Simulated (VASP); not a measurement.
Data:

```xyz
64
Lattice="10.9371 0.0000 0.0000 0.0000 10.9371 0.0000 0.0000 0.0000 10.9371" Properties=species:S:1:pos:R:3 pbc="T T T"
Si     5.4685     0.0000     0.0000
Si     6.8357     1.3671     1.3671
Si     8.2028     2.7343     0.0000
Si     9.5699     4.1014     1.3671
Si     8.2028     0.0000     2.7343
Si     9.5699     1.3671     4.1014
Si     0.0000     0.0000     0.0000
Si     1.3671     1.3671     1.3671
Si     2.7343     2.7343     0.0000
Si     4.1014     4.1014     1.3671
Si     5.4685     5.4685     0.0000
Si     6.8357     6.8357     1.3671
Si     8.2028     8.2028     0.0000
Si     9.5699     9.5699     1.3671
Si     2.7343     0.0000     2.7343
Si     4.1014     1.3671     4.1014
Si     5.4685     2.7343     2.7343
Si     6.8404     4.1485     4.1414
Si     8.2028     5.4685     2.7343
Si     9.5699     6.8357     4.1014
Si     5.4685     0.0000     5.4685
Si     6.8357     1.3671     6.8357
Si     8.2028     2.7343     5.4685
Si     9.5699     4.1014     6.8357
Si     8.2028     0.0000     8.2028
Si     9.5699     1.3671     9.5699
Si     0.0000     5.4685     0.0000
Si     1.3671     6.8357     1.3671
Si     2.7343     8.2028     0.0000
Si     4.1014     9.5699     1.3671
Si     0.0000     2.7343     2.7343
Si     1.3671     4.1014     4.1014
Si     2.7343     5.4685     2.7343
Si     4.1121     6.8549     4.1055
Si     5.4685     8.2028     2.7343
Si     6.8357     9.5699     4.1014
Si     0.0000     0.0000     5.4685
Si     1.3671     1.3671     6.8357
Si     2.7343     2.7343     5.4685
Si     4.1136     4.1486     6.8524
Si     6.8117     6.7944     6.8532
Si     8.2028     8.2028     5.4685
Si     9.5699     9.5699     6.8357
Si     2.7343     0.0000     8.2028
Si     4.1014     1.3671     9.5699
Si     5.4685     2.7343     8.2028
Si     6.8357     4.1014     9.5699
Si     8.2028     5.4685     8.2028
Si     9.5699     6.8357     9.5699
Si     0.0000     8.2028     2.7343
Si     1.3671     9.5699     4.1014
Si     0.0000     5.4685     5.4685
Si     1.3671     6.8357     6.8357
Si     2.7343     8.2028     5.4685
Si     4.1014     9.5699     6.8357
Si     0.0000     2.7343     8.2028
Si     1.3671     4.1014     9.5699
Si     2.7343     5.4685     8.2028
Si     4.1014     6.8357     9.5699
Si     5.4685     8.2028     8.2028
Si     6.8357     9.5699     9.5699
Si     0.0000     8.2028     8.2028
Si     1.3671     9.5699     9.5699
As     5.4632     5.4408     5.5074
```
Cell charge -2.

Method: PBE GGA, VASP's PBE PAW potentials (set 64) (plane waves; VASP). Settings: PREC = Normal, LREAL = Auto, ISYM = 0, NELECT = 259.0, EDIFF = 1E-5, 400 eV cut-off, 1×1×1 Γ-centred mesh, Gaussian smearing of 0.050 eV, potentials Si As. Starting moments (MAGMOM): 64*0.0156. The cell's moment is fixed (NUPDOWN = 1).

The cell is charged, with a uniform compensating background. The supercell is sampled at Γ alone, which is coarse: total energies, pressure and levels can be off, energies of defects by several tenths of an eV.

Problem. The ions are relaxed. What does this cell relax into?

Solution. 
```xyz
64
Lattice="10.9371 0.0000 0.0000 0.0000 10.9371 0.0000 0.0000 0.0000 10.9371" Properties=species:S:1:pos:R:3 pbc="T T T"
Si     5.4672     0.0001     0.0033
Si     6.8403     1.3781     1.3801
Si     8.2014     2.7366     0.0097
Si     9.5599     4.0958     1.3785
Si     8.2014     0.0047     2.7370
Si     9.5607     1.3784     4.0962
Si    10.9363    10.9353     0.0012
Si     1.3741     1.3742     1.3737
Si     2.7388     2.7386    10.9335
Si     4.0959     4.0950     1.3768
Si     5.4672     5.4662     0.0033
Si     6.8425     6.8426     1.3738
Si     8.2012     8.2018    10.9320
Si     9.5633     9.5633     1.3738
Si     2.7389    10.9328     2.7373
Si     4.0965     1.3778     4.0959
Si     5.4674     2.7349     2.7324
Si     6.9040     4.0410     4.0403
Si     8.2102     5.4741     2.7288
Si     9.5636     6.8440     4.0963
Si     5.4672    10.9360     5.4697
Si     6.8417     1.3747     6.8418
Si     8.2095     2.7312     5.4746
Si     9.5648     4.0940     6.8431
Si     8.2007    10.9300     8.1993
Si     9.5637     1.3740     9.5637
Si    10.9356     5.4672     0.0041
Si     1.3771     6.8409     1.3784
Si     2.7365     8.2029     0.0092
Si     4.0959     9.5614     1.3784
Si    10.9318     2.7389     2.7365
Si     1.3761     4.0957     4.0954
Si     2.7316     5.4653     2.7297
Si     4.0342     6.9079     4.0339
Si     5.4739     8.2116     2.7273
Si     6.8431     9.5622     4.0967
Si    10.9348    10.9353     5.4699
Si     1.3770     1.3766     6.8404
Si     2.7308     2.7321     5.4679
Si     4.0258     4.0322     6.9158
Si     6.9030     6.9006     6.9100
Si     8.2061     8.2060     5.4685
Si     9.5583     9.5596     6.8408
Si     2.7378     0.0055     8.1998
Si     4.0963     1.3774     9.5613
Si     5.4730     2.7300     8.2096
Si     6.8429     4.0933     9.5665
Si     8.2118     5.4600     8.2115
Si     9.5617     6.8413     9.5616
Si     0.0056     8.2023     2.7365
Si     1.3775     9.5619     4.0959
Si    10.9368     5.4664     5.4694
Si     1.3726     6.8440     6.8416
Si     2.7288     8.2116     5.4744
Si     4.0951     9.5633     6.8429
Si     0.0071     2.7371     8.2000
Si     1.3753     4.0956     9.5636
Si     2.7239     5.4768     8.2144
Si     4.0947     6.8446     9.5667
Si     5.4626     8.2107     8.2099
Si     6.8412     9.5618     9.5616
Si    10.9296     8.2026     8.1992
Si     1.3739     9.5635     9.5632
As     5.4607     5.4665     5.4809
```
Cell charge -2. The cell ends with 1.00 μB, on the first 30 sites 0.00 0.00 0.00 0.00 0.00 0.00 0.00 0.00 0.00 0.00 0.00 0.00 0.00 0.00 0.00 0.00 0.00 0.00 0.00 0.00 0.00 0.00 0.00 0.00 0.00 0.00 0.00 0.00 0.00 0.00 μB.

Problem. How much energy does the relaxation gain?

Solution. The energy (σ→0) changes by -8.7 meV/atom, in 8 ionic steps.

The cell is a supercell with a defect, built from Si (diamond): As_Si, charge -2. Arsenic is a shallow donor in silicon, so this charge is a hypothetical state: the added electrons fill spread-out conduction-band states of the supercell, not a level bound deep in the gap.
